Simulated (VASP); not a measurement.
A 71-atom supercell of SiC (4h) holds Si vacancy in charge state -2. It is relaxed twice: without spin polarisation (moment 0, with partly filled levels, so not a true open-shell singlet), and spin-polarised with the total moment held at 2 μB. Computed with PBE GGA, VASP's PBE PAW potentials (set 64) (plane waves; VASP). Numerical set-up: PREC = Normal, LREAL = Auto, ISYM = 0, NELECT = 286.0, EDIFF = 1E-5, 400 eV cut-off, 1×1×1 Γ-centred mesh, Gaussian smearing of 0.050 eV, potentials Si C.

The cell is charged, with a uniform compensating background. The supercell is sampled at Γ alone, which is coarse: total energies, pressure and levels can be off, energies of defects by several tenths of an eV.

### Question
Which spin state lies lower, and by how much?

### Answer
The state with 2 μB lies lower, by 0.43 eV against the spin-unpolarised one.

The cell is a supercell with a defect, built from SiC (4h).
